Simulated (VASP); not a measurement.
# CsRe (F-43m) in VASP: further runs

Aim: see how the results for CsRe move with the level of theory and the settings. Levels: AM05, PW91, r2SCAN. Tasks: band structure.

Program: VASP 6.6.1. These are calculated values, not measurements. Logs are shortened: lines on timing, memory, paths and dates and some standing lists are left out, and cuts for length are marked.

## 1. Starting point

It takes space group F-43m (No. 216, cubic). Conventional cell: a = 6.845 Å, b = 6.845 Å, c = 6.845 Å, α = 90.00°, β = 90.00°, γ = 90.00°. Around Cs (site symmetry -43m) lie 4 Re at 2.96 Å. Re (site symmetry -43m) has 4 Cs at 2.96 Å as nearest neighbours.

The cell was built by a generator and needn't be a form met in nature.

## 2. Band structure, AM05

File INCAR:

```
  ALGO = Normal
  EDIFF = 1E-7
  ENCUT = 520
  GGA = AM
  ISIF = 2
  ISMEAR = -1
  LASPH = T
  LCHARG = F
  LMAXMIX = 4
  LREAL = F
  LWAVE = F
  NBANDS = 15
  NELM = 100
  PREC = Accurate
  SIGMA = 0.05
```

File KPOINTS:

```
k-points
0
Gamma
  7 7 7
```

File POSCAR:

```
CsRe
1.0
    0.0000000000      3.4223023900      3.4223023900
    3.4223023900      0.0000000000      3.4223023900
    3.4223023900      3.4223023900      0.0000000000
Cs Re
1 1
Direct
    0.2500000000      0.2500000000      0.2500000000
    0.5000000000      0.5000000000      0.5000000000
```

File KPOINTS_OPT:

```
path GXWKGLUWLK,UX
10
line-mode
reciprocal
 0.0000000000  0.0000000000  0.0000000000  G
 0.5000000000  0.0000000000  0.5000000000  X

 0.5000000000  0.0000000000  0.5000000000  X
 0.5000000000  0.2500000000  0.7500000000  W

 0.5000000000  0.2500000000  0.7500000000  W
 0.3750000000  0.3750000000  0.7500000000  K

 0.3750000000  0.3750000000  0.7500000000  K
 0.0000000000  0.0000000000  0.0000000000  G

 0.0000000000  0.0000000000  0.0000000000  G
 0.5000000000  0.5000000000  0.5000000000  L

 0.5000000000  0.5000000000  0.5000000000  L
 0.6250000000  0.2500000000  0.6250000000  U

 0.6250000000  0.2500000000  0.6250000000  U
 0.5000000000  0.2500000000  0.7500000000  W

 0.5000000000  0.2500000000  0.7500000000  W
 0.5000000000  0.5000000000  0.5000000000  L

 0.5000000000  0.5000000000  0.5000000000  L
 0.3750000000  0.3750000000  0.7500000000  K

 0.6250000000  0.2500000000  0.6250000000  U
 0.5000000000  0.0000000000  0.5000000000  X
```

Potentials or basis: VASP PAW PBE potentials, release 64 (Cs_sv, Re).

Launch:

```bash
cat potpaw_PBE.64/Cs_sv/POTCAR potpaw_PBE.64/Re/POTCAR > POTCAR
mpirun -np 1 vasp_std > vasp.out
```

OUTCAR:

```text
EDIFF = 1E-7
   ENCUT = 520
   GGA = AM
   ISIF = 2
   ISMEAR = -1
   LASPH = T
   LREAL = F
   NELM = 100
   PREC = Accurate

 ion  position               nearest neighbor table
   1  0.250  0.250  0.250-   2 2.96   2 2.96   2 2.96   2 2.96
   2  0.500  0.500  0.500-   1 2.96   1 2.96   1 2.96   1 2.96

  LATTYP: Found a face centered cubic cell.
 ALAT       =     6.8446047800

  Lattice vectors:

 A1 = (   0.0000000000,   3.4223023900,   3.4223023900)
 A2 = (   3.4223023900,   0.0000000000,   3.4223023900)
 A3 = (   3.4223023900,   3.4223023900,   0.0000000000)

Analysis of symmetry for initial positions (statically):
=====================================================================
 Subroutine PRICEL returns:
 Original cell was already a primitive cell.

 Routine SETGRP: Setting up the symmetry group for a
 face centered cubic supercell.

 Subroutine GETGRP returns: Found 24 space group operations
 (whereof 24 operations were pure point group operations)
 out of a pool of 48 trial point group operations.

The static configuration has the point symmetry T_d .

Analysis of symmetry for dynamics (positions and initial velocities):
=====================================================================
 Subroutine PRICEL returns:
 Original cell was already a primitive cell.

 Routine SETGRP: Setting up the symmetry group for a
 face centered cubic supercell.

 Subroutine GETGRP returns: Found 24 space group operations
 (whereof 24 operations were pure point group operations)
 out of a pool of 48 trial point group operations.

The dynamic configuration has the point symmetry T_d .

 Subroutine INISYM returns: Found 24 space group operations
 (whereof 24 operations are pure point group operations),
 and found     1 'primitive' translations

----------------------------------------------------------------------------------------

                                     Primitive cell

  volume of cell :      80.1651

  direct lattice vectors                    reciprocal lattice vectors
     0.000000000  3.422302390  3.422302390    -0.146100474  0.146100474  0.146100474
     3.422302390  0.000000000  3.422302390     0.146100474 -0.146100474  0.146100474
     3.422302390  3.422302390  0.000000000     0.146100474  0.146100474 -0.146100474

  length of vectors
     4.839866454  4.839866454  4.839866454     0.253053443  0.253053443  0.253053443

  position of ions in fractional coordinates (direct lattice)
     0.250000000  0.250000000  0.250000000
     0.500000000  0.500000000  0.500000000

  ion indices of the primitive-cell ions
   primitive index   ion index
                 1           1
                 2           2

----------------------------------------------------------------------------------------

 KPOINTS: k-points

Automatic generation of k-mesh.
 Grid dimensions read from file:
 generate k-points for:    7    7    7

 Generating k-lattice:

  Cartesian coordinates                     Fractional coordinates (reciprocal lattice)
    -0.020871496  0.020871496  0.020871496     0.142857143  0.000000000  0.000000000
     0.020871496 -0.020871496  0.020871496     0.000000000  0.142857143  0.000000000
     0.020871496  0.020871496 -0.020871496     0.000000000  0.000000000  0.142857143

  Length of vectors
     0.036150492  0.036150492  0.036150492

  Shift w.r.t. Gamma in fractional coordinates (k-lattice)
     0.000000000  0.000000000  0.000000000

 Subroutine IBZKPT returns following result:
 ===========================================

 Found     20 irreducible k-points:

 Following reciprocal coordinates:
            Coordinates               Weight
  0.000000  0.000000  0.000000      1.000000
  0.142857  0.000000  0.000000      8.000000
  0.285714  0.000000  0.000000      8.000000
  0.428571  0.000000  0.000000      8.000000
  0.142857  0.142857  0.000000      6.000000
  0.285714  0.142857  0.000000     24.000000
[... 12 lines left out ...]
 -0.428571  0.428571  0.142857     24.000000
 -0.285714  0.428571  0.142857     24.000000
   k-points           NKPTS =     20   k-points in BZ     NKDIM =     20   number of bands    NBANDS=     15
   number of dos      NEDOS =    301   number of ions     NIONS =      2
   total plane-waves  NPLWV =  46656
   dimension x,y,z NGX =    36 NGY =   36 NGZ =   36
   dimension x,y,z NGXF=    72 NGYF=   72 NGZF=   72
   ions per type =               1   1
   NGX,Y,Z   is equivalent  to a cutoff of  12.37, 12.37, 12.37 a.u.
   NGXF,Y,Z  is equivalent  to a cutoff of  24.73, 24.73, 24.73 a.u.
 SYSTEM =  unknown system
   PREC   = accura    normal or accurate (medium, high low for compatibility)
   ISTART =      0    job   : 0-new  1-cont  2-samecut
   ICHARG =      2    charge: 1-file 2-atom 10-const
   ISPIN  =      1    spin polarized calculation?
   LNONCOLLINEAR =      F non collinear calculations
   LSORBIT =      F    spin-orbit coupling
   LASPH  =      T    aspherical Exc in radial PAW
   ENCUT  =  520.0 eV  38.22 Ry    6.18 a.u.   9.00  9.00  9.00*2*pi/ulx,y,z
   NELM   =    100;   NELMIN=  2; NELMDL= -5     # of ELM steps
   EDIFF  = 0.1E-06   stopping-criterion for ELM
   LREAL  =      F    real-space projection
   EDIFFG = 0.1E-05   stopping-criterion for IOM
   NSW    =      0    number of steps for IOM
   IBRION =     -1    ionic relax: 0-MD 1-quasi-New 2-CG
   NFREE  =      0    steps in history (QN), initial steepest desc. (CG)
   ISIF   =      2    stress and relaxation
   ISYM   =      2    0-nonsym 1-usesym 2-fastsym
   POTIM  = 0.5000    time-step for ionic-motion
   TEBEG  =    0.0;   TEEND  =   0.0 temperature during run
   PSTRESS=    0.0 pullay stress
   NELECT =      16.0000    total number of electrons
   NUPDOWN=      -1.0000    fix difference up-down
   EMIN   =  10.00;   EMAX   =-10.00  energy-range for DOS
   EFERMI =   0.00;   METHOD = LEGACY
   ISMEAR =    -1;   SIGMA  =   0.05  broadening in eV -4-tet -1-fermi 0-gaus
   EFERMI_NEDOS =   21; number of points for ismear=-14 and -15
   IALGO  =     38    algorithm
   IMIX   =      4    mixing-type and parameters
     AMIX     =   0.40;   BMIX     =  1.00
     AMIX_MAG =   1.60;   BMIX_MAG =  1.00
  volume/ion in A,a.u.               =      40.08       270.49
  Fermi-wavevector in a.u.,A,eV,Ry     =   0.956724  1.807945 12.453683  0.915320
  Thomas-Fermi vector in A             =   2.085677
   LORBIT       =      0    0 simple, 1 ext, 2 COOP (PROOUT), +10 PAW based schemes
   GGA     = AM    functional components
   LHFCALC =     F    Hartree Fock is set to
   AEXX    =    0.0000 exact exchange contribution
   IVDW    =     0    specifies the selected vdW correction
   LEPSILON=     F    determine dielectric tensor
   LRPA    =     F    only Hartree local field effects (RPA)
 non-spin polarized calculation
  energy-cutoff  :      520.00
  volume of cell :       80.17
 maximum number of plane-waves:      2180
   NGX = 17   NGY = 17   NGZ = 17

 number of electron      16.0000001 magnetization

 Free energy of the ion-electron system (eV)
  ---------------------------------------------------
  ext. energy  EPLUGINS =         0.00000000
  ---------------------------------------------------
  free energy    TOTEN  =        -5.04148205 eV

  energy without entropy =       -4.97857899  energy(sigma->0) =       -5.01003052

 E-fermi :   1.2258     XC(G=0):  -8.5050

 val. band max:        1.2111065897   @ k =   0.4286   0.2857   0.0000
 cond. band min:       1.2479016949   @ k =  -0.4286   0.4286   0.0000
 fundamental gap:      0.0367951052
 Fermi energy:         1.2257814274

 k-point     1 :       0.0000    0.0000    0.0000
  band No.  band energies     occupation
      1     -20.6509      2.00000
      2      -7.6018      2.00000
      3      -7.6018      2.00000
      4      -7.6018      2.00000
      5      -1.0706      2.00000
      6       0.6291      1.99999
      7       0.6291      1.99999
      8       1.7068      0.00013
      9       1.7068      0.00013
     10       1.7068      0.00013
     11       4.6451      0.00000
     12       4.6451      0.00000
     13       4.6451      0.00000
     14       8.0956      0.00000
     15       8.9733      0.00000

 k-point     2 :       0.1429    0.0000    0.0000
  band No.  band energies     occupation
      1     -20.6415      2.00000
      2      -7.6966      2.00000
      3      -7.6005      2.00000
      4      -7.6005      2.00000
      5      -0.7421      2.00000
      6       0.5937      1.99999
      7       0.5937      1.99999
      8       1.5251      0.00501
      9       1.7018      0.00015
     10       1.7018      0.00015
     11       4.1722      0.00000
     12       4.7816      0.00000
     13       4.7816      0.00000
     14       8.6527      0.00000
     15       8.6727      0.00000

 k-point     3 :       0.2857    0.0000    0.0000
  band No.  band energies     occupation
      1     -20.6203      2.00000
      2      -7.8881      2.00000
      3      -7.5980      2.00000
      4      -7.5980      2.00000
      5      -0.0056      2.00000
      6       0.5962      1.99999
      7       0.5962      1.99999
      8       1.0804      1.89642
      9       1.5692      0.00208
     10       1.5692      0.00208
     11       3.7733      0.00000
     12       5.1233      0.00000
     13       5.1233      0.00000
     14       8.4558      0.00000
     15       8.4729      0.00000
[... 271 lines left out ...]
 k-point    19 :      -0.4286    0.4286    0.1429
  band No.  band energies     occupation
      1     -20.5867      2.00000
      2      -8.0267      2.00000
      3      -7.6953      2.00000
      4      -7.6196      2.00000
      5       0.1740      2.00000
      6       0.3500      2.00000
      7       0.9038      1.99681
      8       1.1333      1.72795
      9       1.3249      0.24222
     10       1.8297      0.00001
     11       3.6177      0.00000
     12       5.4529      0.00000
     13       6.3636      0.00000
     14       7.1939      0.00000
     15       8.6237      0.00000

 k-point    20 :      -0.2857    0.4286    0.1429
  band No.  band energies     occupation
      1     -20.5853      2.00000
      2      -7.9724      2.00000
      3      -7.7694      2.00000
      4      -7.6173      2.00000
      5       0.1673      2.00000
      6       0.3811      2.00000
      7       0.8034      1.99957
      8       1.1675      1.52451
      9       1.4812      0.01202
     10       1.7319      0.00008
     11       4.1115      0.00000
     12       4.8537      0.00000
     13       6.1746      0.00000
     14       7.2585      0.00000
     15       8.7912      0.00000

------------------------ aborting loop because EDIFF is reached ----------------------------------------

  FORCE on cell =-STRESS in cart. coord.  units (eV):
  Direction    XX          YY          ZZ          XY          YZ          ZX
  --------------------------------------------------------------------------------------
  -------------------------------------------------------------------------------------
  Total       -1.2195924     -1.2195924     -1.2195924      0.0000000     -0.0000000      0.0000000
  in kB      -24.3747498    -24.3747498    -24.3747498      0.0000000     -0.0000000      0.0000000
  external PRESSURE =     -24.3747498 kB  Pullay stress =       0.0000000 kB

 VOLUME and BASIS-vectors are now :
 -----------------------------------------------------------------------------
  energy-cutoff  :      520.00
  volume of cell :       80.17
      direct lattice vectors                 reciprocal lattice vectors
     0.000000000  3.422302390  3.422302390    -0.146100474  0.146100474  0.146100474
     3.422302390  0.000000000  3.422302390     0.146100474 -0.146100474  0.146100474
     3.422302390  3.422302390  0.000000000     0.146100474  0.146100474 -0.146100474

 POSITION                                       TOTAL-FORCE (eV/Angst)
 -----------------------------------------------------------------------------------
      1.71115      1.71115      1.71115        -0.000000     -0.000000     -0.000000
      3.42230      3.42230      3.42230         0.000000      0.000000      0.000000
 -----------------------------------------------------------------------------------
    total drift:                               -0.000000     -0.000000     -0.000000

  FREE ENERGIE OF THE ION-ELECTRON SYSTEM (eV)
  ---------------------------------------------------
  free  energy   TOTEN  =        -5.0414820452 eV

  energy  without entropy=       -4.9785789867  energy(sigma->0) =       -5.01003052
```

It took 78 s on 1 thread of Intel Xeon Platinum 8259CL at 2.50GHz (Skylake/Cascade Lake), shared host; peak memory 0.23 GiB.

What came out:

```
Free energy             : -5.0415 eV
Pressure                : -2.4 GPa
Band gap along the path : none (metal or under the smearing width)
```

Levels at the corners of the path, in eV from the Fermi level:
```csv
point,band 6,band 7,band 8,band 9,band 10,band 11
Γ,-0.60,-0.60,0.48,0.48,0.48,3.42
X,-0.98,-0.18,-0.18,-0.11,0.90,1.99
X,-0.98,-0.18,-0.18,-0.11,0.90,1.99
W,-0.91,-0.40,-0.07,0.29,0.56,3.01
W,-0.91,-0.40,-0.07,0.29,0.56,3.01
K,-0.76,-0.47,-0.04,0.14,0.59,2.53
K,-0.76,-0.47,-0.04,0.14,0.59,2.53
Γ,-0.60,-0.60,0.48,0.48,0.48,3.42
Γ,-0.60,-0.60,0.48,0.48,0.48,3.42
L,-0.50,-0.48,-0.48,0.04,0.04,2.82
L,-0.50,-0.48,-0.48,0.04,0.04,2.82
U,-0.76,-0.47,-0.04,0.14,0.59,2.53
U,-0.76,-0.47,-0.04,0.14,0.59,2.53
W,-0.91,-0.40,-0.07,0.29,0.56,3.01
W,-0.91,-0.40,-0.07,0.29,0.56,3.01
L,-0.50,-0.48,-0.48,0.04,0.04,2.82
L,-0.50,-0.48,-0.48,0.04,0.04,2.82
K,-0.76,-0.47,-0.04,0.14,0.59,2.53
U,-0.76,-0.47,-0.04,0.14,0.59,2.53
X,-0.98,-0.18,-0.18,-0.11,0.90,1.99
```

Caveat: the PAW data sets were made with another functional, which shifts forces and pressure a little; spin-orbit coupling is left out, which moves the levels of the heavy elements.

[end of part 1 of 2]
